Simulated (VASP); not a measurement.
All values below come from PBEsol GGA, VASP's PBE PAW potentials (set 64) (plane waves; VASP 6.6.1).

The input files of a VASP run:

File POSCAR:
```
Tl
1.0
  1.6390114918  -2.8388513489   0.0000000000
  1.6390114918   2.8388513489   0.0000000000
  0.0000000000   0.0000000000   5.1703852960
Tl
2
direct
  0.3333330000   0.6666670000   0.2500000000
  0.6666670000   0.3333330000   0.7500000000
```

### KPOINTS
```
Automatic mesh
0
Gamma
13 13 7
0 0 0
```

### INCAR
```
! general
SYSTEM   =  Tl
PREC     =  Accurate
ENCUT    =  500
LREAL    =  .False.   ! projection in real space or not
LASPH    =  .True.

! electronic loop
EDIFF    =  1E-6
NELM     =  100   ! most electronic steps
ALGO     =  Normal
LMAXMIX  =  4   ! l cut-off of mixed one-centre charges

! smearing
ISMEAR   =  1
SIGMA    =  0.1

! functional
GGA      =  PS   ! PBEsol

! ions
IBRION   =  2
NSW      =  40   ! most ionic steps
ISIF     =  3   ! ions, shape and volume
EDIFFG   =  -0.02
PSTRESS  =  200   ! kbar

! output
LWAVE    =  .False.
LCHARG   =  .False.
```

POTCAR, in this order: Tl_d (PBE.64 set). Program: vasp_std.

Energy and stress use the plane-wave basis of the starting cell. Unless said otherwise, spin-orbit coupling is left out, though it shifts the bands of the heavy elements here.

Question: Estimate the energy per atom (σ→0), volume per atom, band gap (on the k-mesh).

Answer: 
```json
{
 "energy per atom (σ→0)": "-2.315 eV/atom",
 "band gap (on the k-mesh)": "none (metal, semimetal or under 0.01 eV)",
 "volume_per_atom": "21.88 Å³/atom"
}
```

OSZICAR:
```
...
       N       E                     dE             d eps       ncg     rms          rms(c)
DAV:   1    -0.463082149333E+01    0.10563E-01   -0.25351E-02  2887   0.160E+00    0.202E-01
DAV:   2    -0.462957383405E+01    0.12477E-02   -0.25500E-03  2893   0.492E-01    0.776E-02
DAV:   3    -0.462940129233E+01    0.17254E-03   -0.60614E-04  2883   0.247E-01    0.566E-02
DAV:   4    -0.462940183348E+01   -0.54115E-06   -0.45800E-05  2964   0.451E-02    0.948E-03
DAV:   5    -0.462939930643E+01    0.25271E-05   -0.11625E-05  2946   0.335E-02    0.490E-03
DAV:   6    -0.462939936472E+01   -0.58293E-07   -0.32146E-07  1436   0.490E-03
  14 F= 0.83384514E+00 E0= 0.83414888E+00  d E =-.275713E-04
```

The compound is Tl in the hcp structure. This run relaxes it under an external pressure of 20 GPa. Symmetry was kept, so distortions that lower it aren't found.
